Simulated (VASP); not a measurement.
# LaS in VASP: further runs, part 2 of 2

VASP 6.6.1. The steps go on from the part before.

### 4 Single point, PBEsol

This run uses another cell than the first one, of 24.85 Å³/atom.

Contents of INCAR:

```
SYSTEM = LaS
PREC = Accurate ; ENCUT = 520
EDIFF = 1E-6 ; ISMEAR = 0
SIGMA = 0.05 ; LREAL = .FALSE.
LASPH = .TRUE. ; NELM = 100
ALGO = Normal ; ISIF = 2
LWAVE = .FALSE. ; LCHARG = .FALSE.
GGA = PS ; NBANDS = 25
```

Contents of KPOINTS:

```
regular mesh
0
G
  8 8 6
  0 0 0
```

Contents of POSCAR:

```
LaS
1.0
    4.0410650935      0.0000000000      0.0000000000
   -2.0205325468      3.5346616796      0.0000000000
    0.0000000000      0.0000000000      6.9585317842
La S
2 2
Direct
    0.3333333333      0.6666666667      0.2500000000
    0.6666666667      0.3333333333      0.7500000000
    0.0000000000      0.0000000000      0.0000000000
    0.0000000000      0.0000000000      0.5000000000
```

On the command line:

```
$ cat potpaw_PBE.64/La/POTCAR potpaw_PBE.64/S/POTCAR > POTCAR
$ mpirun -np 1 vasp_std > vasp.out
```

Run time: 4.2 min. Hardware: 1 thread of Intel Xeon Platinum 8259CL at 2.50GHz (Skylake/Cascade Lake), shared host; peak memory 0.35 GiB.

Results (log left out):

```
Free energy            : -28.1215 eV
Pressure               : -0.9 GPa
Largest force          : 0.030 eV/Å
Band gap on the k mesh : zero (bands 17 and 18 overlap by 1.09 eV)
```

Forces on the atoms (eV/Å):
```
La   0.000 -0.030  0.000
La   0.000  0.030  0.000
S    0.000  0.000  0.000
S    0.000  0.000  0.000
```

Stress tensor (GPa, compression positive):
```
-0.55  0.00  0.00
 0.00 -1.45  0.00
 0.00  0.00 -0.71
```

Levels at points of the mesh, in eV from the Fermi level:
| k point | band 15 | band 16 | band 17 | band 18 | band 19 | band 20 |
| --- | --- | --- | --- | --- | --- | --- |
| (0.00, 0.00, 0.00) | -3.73 | -2.39 | -0.39 | 0.45 | 0.55 | 0.56 |
| (0.50, 0.00, 0.00) | -3.24 | -2.73 | -1.35 | 0.74 | 1.51 | 1.54 |
| (0.00, 0.50, 0.00) | -3.21 | -2.74 | -1.37 | 0.75 | 1.51 | 1.53 |
| (0.00, 0.00, 0.50) | -3.91 | -3.91 | 0.91 | 0.91 | 1.26 | 1.26 |
| (0.50, 0.00, 0.50) | -3.95 | -3.95 | -0.10 | -0.10 | 1.68 | 1.68 |
| (0.00, 0.50, 0.50) | -3.91 | -3.91 | -0.12 | -0.12 | 1.69 | 1.69 |

Caveat: the PAW data sets were made with another functional, which shifts forces and pressure a little; spin-orbit coupling is left out, which moves the levels of the heavy elements.

### 5 Single point, PBEsol (23.62 Å³/atom)

This run uses another cell than the first one, of 23.62 Å³/atom.

Contents of INCAR:

```
SYSTEM = LaS
PREC = Accurate
ENCUT = 520
EDIFF = 1E-6
ISMEAR = 0
SIGMA = 0.05
LREAL = .False.
LASPH = .True.
NELM = 60
ALGO = Normal
ISIF = 2
LWAVE = .False.
LCHARG = .False.
GGA = PS
NBANDS = 25
```

Contents of KPOINTS:

```
regular mesh
0
Gamma
  8 8 6
  0 0 0
```

Contents of POSCAR:

```
LaS
1.0
    3.9812918983      0.0000000000      0.0000000000
   -1.9906459491      3.4478999238      0.0000000000
    0.0000000000      0.0000000000      6.8822825789
La S
2 2
Direct
    0.3333333333      0.6666666667      0.2500000000
    0.6666666667      0.3333333333      0.7500000000
    0.0000000000      0.0000000000      0.0000000000
    0.0000000000      0.0000000000      0.5000000000
```

Potentials or basis: VASP PAW PBE potentials, release 64 (La, S).

On the command line:

```
$ cat potpaw_PBE.64/La/POTCAR potpaw_PBE.64/S/POTCAR > POTCAR
$ mpirun -np 1 vasp_std > vasp.out
```

OUTCAR:

```text
SYSTEM = LaS
   PREC = Accurate
   ENCUT = 520
   EDIFF = 1E-6
   ISMEAR = 0
   LREAL = .False.
   LASPH = .True.
   NELM = 60
   ISIF = 2
   GGA = PS

 ion  position               nearest neighbor table
   1  0.333  0.667  0.250-   3 2.87   4 2.87   3 2.87   4 2.87   3 2.87   4 2.87
   2  0.667  0.333  0.750-   3 2.87   4 2.87   3 2.87   4 2.87   3 2.87   4 2.87
   3  0.000  0.000  0.000-   1 2.87   2 2.87   1 2.87   2 2.87   2 2.87   1 2.87
   4  0.000  0.000  0.500-   1 2.87   2 2.87   1 2.87   2 2.87   2 2.87   1 2.87

  LATTYP: Found a hexagonal cell.
 ALAT       =     3.9812918983
 C/A-ratio  =     1.7286556110

  Lattice vectors:

 A1 = (   3.9812918983,   0.0000000000,   0.0000000000)
 A2 = (  -1.9906459491,   3.4478999238,   0.0000000000)
 A3 = (   0.0000000000,   0.0000000000,   6.8822825789)

Analysis of symmetry for initial positions (statically):
=====================================================================
 Subroutine PRICEL returns:
 Original cell was already a primitive cell.

 Routine SETGRP: Setting up the symmetry group for a
 hexagonal supercell.

 Subroutine GETGRP returns: Found 24 space group operations
 (whereof 12 operations were pure point group operations)
 out of a pool of 24 trial point group operations.

The static configuration has the point symmetry D_3d.
 The point group associated with its full space group is D_6h.

Analysis of symmetry for dynamics (positions and initial velocities):
=====================================================================
 Subroutine PRICEL returns:
 Original cell was already a primitive cell.

 Routine SETGRP: Setting up the symmetry group for a
 hexagonal supercell.

 Subroutine GETGRP returns: Found 24 space group operations
 (whereof 12 operations were pure point group operations)
 out of a pool of 24 trial point group operations.

The dynamic configuration has the point symmetry D_3d.
 The point group associated with its full space group is D_6h.

 Subroutine INISYM returns: Found 24 space group operations
 (whereof 12 operations are pure point group operations),
 and found     1 'primitive' translations

----------------------------------------------------------------------------------------

                                     Primitive cell

  volume of cell :      94.4738

  direct lattice vectors                    reciprocal lattice vectors
     3.981291898  0.000000000  0.000000000     0.251174751  0.145015810  0.000000000
    -1.990645949  3.447899924  0.000000000     0.000000000  0.290031620  0.000000000
     0.000000000  0.000000000  6.882282579     0.000000000  0.000000000  0.145300631

  length of vectors
     3.981291898  3.981291898  6.882282579     0.290031620  0.290031620  0.145300631

  position of ions in fractional coordinates (direct lattice)
     0.333333333  0.666666667  0.250000000
     0.666666667  0.333333333  0.750000000
     0.000000000  0.000000000  0.000000000
     0.000000000  0.000000000  0.500000000

  ion indices of the primitive-cell ions
   primitive index   ion index
                 1           1
                 2           2
                 3           3
                 4           4

----------------------------------------------------------------------------------------

 KPOINTS: regular mesh

Automatic generation of k-mesh.
 Grid dimensions read from file:
 generate k-points for:    8    8    6

 Generating k-lattice:

  Cartesian coordinates                     Fractional coordinates (reciprocal lattice)
     0.031396844  0.018126976  0.000000000     0.125000000 -0.000000000  0.000000000
     0.000000000  0.036253952  0.000000000     0.000000000  0.125000000  0.000000000
     0.000000000  0.000000000  0.024216772     0.000000000  0.000000000  0.166666667

  Length of vectors
     0.036253952  0.036253952  0.024216772

  Shift w.r.t. Gamma in fractional coordinates (k-lattice)
     0.000000000  0.000000000  0.000000000

 Subroutine IBZKPT returns following result:
 ===========================================

 Found     40 irreducible k-points:

 Following reciprocal coordinates:
            Coordinates               Weight
  0.000000  0.000000  0.000000      1.000000
  0.125000  0.000000  0.000000      6.000000
  0.250000  0.000000  0.000000      6.000000
  0.375000  0.000000  0.000000      6.000000
  0.500000  0.000000  0.000000      3.000000
  0.125000  0.125000  0.000000      6.000000
[... 16 lines left out ...]
  0.250000  0.000000  0.333333     12.000000
  0.375000  0.000000  0.333333     12.000000
 [... further k-points ...]
   k-points           NKPTS =     40   k-points in BZ     NKDIM =     40   number of bands    NBANDS=     25
   number of dos      NEDOS =    301   number of ions     NIONS =      4
   total plane-waves  NPLWV =  48600
   dimension x,y,z NGX =    30 NGY =   30 NGZ =   54
   dimension x,y,z NGXF=    60 NGYF=   60 NGZF=  108
   ions per type =               2   2
   NGX,Y,Z   is equivalent  to a cutoff of  12.53, 12.53, 13.04 a.u.
   NGXF,Y,Z  is equivalent  to a cutoff of  25.05, 25.05, 26.09 a.u.
 SYSTEM =  LaS
   PREC   = accura    normal or accurate (medium, high low for compatibility)
   ISTART =      0    job   : 0-new  1-cont  2-samecut
   ICHARG =      2    charge: 1-file 2-atom 10-const
   ISPIN  =      1    spin polarized calculation?
   LNONCOLLINEAR =      F non collinear calculations
   LSORBIT =      F    spin-orbit coupling
   LASPH  =      T    aspherical Exc in radial PAW
   ENCUT  =  520.0 eV  38.22 Ry    6.18 a.u.   7.40  7.40 12.80*2*pi/ulx,y,z
   NELM   =     60;   NELMIN=  2; NELMDL= -5     # of ELM steps
   EDIFF  = 0.1E-05   stopping-criterion for ELM
   LREAL  =      F    real-space projection
   EDIFFG = 0.1E-04   stopping-criterion for IOM
   NSW    =      0    number of steps for IOM
   IBRION =     -1    ionic relax: 0-MD 1-quasi-New 2-CG
   NFREE  =      0    steps in history (QN), initial steepest desc. (CG)
   ISIF   =      2    stress and relaxation
   ISYM   =      2    0-nonsym 1-usesym 2-fastsym
   POTIM  = 0.5000    time-step for ionic-motion
   TEBEG  =    0.0;   TEEND  =   0.0 temperature during run
   PSTRESS=    0.0 pullay stress
   NELECT =      34.0000    total number of electrons
   NUPDOWN=      -1.0000    fix difference up-down
   EMIN   =  10.00;   EMAX   =-10.00  energy-range for DOS
   EFERMI =   0.00;   METHOD = LEGACY
   ISMEAR =     0;   SIGMA  =   0.05  broadening in eV -4-tet -1-fermi 0-gaus
   EFERMI_NEDOS =   21; number of points for ismear=-14 and -15
   IALGO  =     38    algorithm
   IMIX   =      4    mixing-type and parameters
     AMIX     =   0.40;   BMIX     =  1.00
     AMIX_MAG =   1.60;   BMIX_MAG =  1.00
  volume/ion in A,a.u.               =      23.62       159.39
  Fermi-wavevector in a.u.,A,eV,Ry     =   1.164477  2.200542 18.449577  1.356006
  Thomas-Fermi vector in A             =   2.301014
   LORBIT       =      0    0 simple, 1 ext, 2 COOP (PROOUT), +10 PAW based schemes
   GGA     = PS    functional components
   LHFCALC =     F    Hartree Fock is set to
   AEXX    =    0.0000 exact exchange contribution
   IVDW    =     0    specifies the selected vdW correction
   LEPSILON=     F    determine dielectric tensor
   LRPA    =     F    only Hartree local field effects (RPA)
 non-spin polarized calculation
 Gauss-broadening in eV      SIGMA  =   0.05
  energy-cutoff  :      520.00
  volume of cell :       94.47
 maximum number of plane-waves:      2575
 NGX is ok and might be reduce to    30
   NGX = 15   NGY = 15   NGZ = 25

 number of electron      34.0000003 magnetization

 Free energy of the ion-electron system (eV)
  ---------------------------------------------------
  ext. energy  EPLUGINS =         0.00000000
  ---------------------------------------------------
  free energy    TOTEN  =       -28.08204165 eV

  energy without entropy =      -28.07857760  energy(sigma->0) =      -28.08030962

 E-fermi :   9.3080     XC(G=0): -10.5163

 val. band max:        9.2742464660   @ k =   0.3750   0.1250   0.5000
 cond. band min:       9.3135215111   @ k =   0.3750   0.2500   0.3333
 fundamental gap:      0.0392750451
 Fermi energy:         9.3080122075

 k-point     1 :       0.0000    0.0000    0.0000
  band No.  band energies     occupation
      1     -23.4990      2.00000
      2     -23.4134      2.00000
      3      -8.5357      2.00000
      4      -7.0665      2.00000
      5      -6.9769      2.00000
      6      -6.9769      2.00000
[... 17 lines left out ...]
     24      11.3237      0.00000
     25      11.3377      0.00000
[... 621 lines left out ...]
      3      -8.2153      2.00000
      4      -8.0033      2.00000
      5      -7.4283      2.00000
      6      -7.1877      2.00000
[... 17 lines left out ...]
     24      11.4359      0.00000
     25      11.4723      0.00000

 [... further k-points ...]
[... 5 lines left out ...]
  --------------------------------------------------------------------------------------
  -------------------------------------------------------------------------------------
  Total        2.1790589      2.1790589      2.2045811      0.0000000      0.0000000      0.0000000
  in kB       36.9545890     36.9545890     37.3874201      0.0000000      0.0000000      0.0000000
  external PRESSURE =      37.0988660 kB  Pullay stress =       0.0000000 kB

 VOLUME and BASIS-vectors are now :
 -----------------------------------------------------------------------------
  energy-cutoff  :      520.00
  volume of cell :       94.47
      direct lattice vectors                 reciprocal lattice vectors
     3.981291898  0.000000000  0.000000000     0.251174751  0.145015810  0.000000000
    -1.990645949  3.447899924  0.000000000     0.000000000  0.290031620  0.000000000
     0.000000000  0.000000000  6.882282579     0.000000000  0.000000000  0.145300631

 POSITION                                       TOTAL-FORCE (eV/Angst)
 -----------------------------------------------------------------------------------
     -0.00000      2.29860      1.72057        -0.000000      0.000000      0.000000
      1.99065      1.14930      5.16171         0.000000     -0.000000      0.000000
      0.00000      0.00000      0.00000        -0.000000      0.000000      0.000000
      0.00000      0.00000      3.44114        -0.000000      0.000000      0.000000
 -----------------------------------------------------------------------------------
    total drift:                               -0.000000      0.000000     -0.000000

  FREE ENERGIE OF THE ION-ELECTRON SYSTEM (eV)
  ---------------------------------------------------
  free  energy   TOTEN  =       -28.0820416454 eV

  energy  without entropy=      -28.0785775959  energy(sigma->0) =      -28.08030962
```

Wall time 58 s (1 thread of Intel Xeon 6975P-C (Granite Rapids), shared host); peak memory 0.26 GiB.

What came out:

| Item | Value |
| --- | --- |
| Free energy | -28.0820 eV |
| Pressure | 3.7 GPa |
| Band gap on the k mesh | zero (bands 17 and 18 overlap by 1.19 eV) |

Caveat: the pressure is far from zero, so the cell isn’t at rest at this level; the potentials were made for another functional, which shifts forces and pressure; spin-orbit coupling is left out, which moves the levels of the heavy elements.

### 6 The runs side by side

| task | cell | cutoff (eV) | gap on the mesh (eV) | pressure (GPa) |
| --- | --- | --- | --- | --- |
| single point | a = 4.041, b = 4.041, c = 6.959 Å, angles 90.0, 90.0, 120.0°, 4 atoms | 520 | none | -0.1 |
| relaxation of cell and atoms | relaxed from a = 4.274, b = 4.274, c = 5.957 Å, angles 90.0, 90.0, 120.0°, 4 atoms | 600 | none | 0.0 |
| single point | a = 4.041, b = 4.071, c = 6.959 Å, angles 90.0, 90.0, 119.8°, 4 atoms | 520 | none | -0.9 |
| single point | a = 3.981, b = 3.981, c = 6.882 Å, angles 90.0, 90.0, 120.0°, 4 atoms | 520 | none | 3.7 |

Alike in all rows: level PBEsol; potentials or basis VASP PAW PBE potentials, release 64 (La, S); no spin polarisation; k mesh 8 × 8 × 6; smearing gaussian 0.05 eV.

Caveats: spin-orbit coupling is left out, which moves the levels of the heavy elements; the PAW data sets were made with another functional, which shifts forces and pressure a little (at least some runs); a cell axis changed by over 15 % at a fixed basis, so the end point is rough (at least some runs); the pressure is far from zero, so the cell isn’t at rest at this level (at least some runs); the potentials were made for another functional, which shifts forces and pressure (at least some runs).

Total energies depend on the potentials used, so only differences within one code and one set of settings carry meaning.
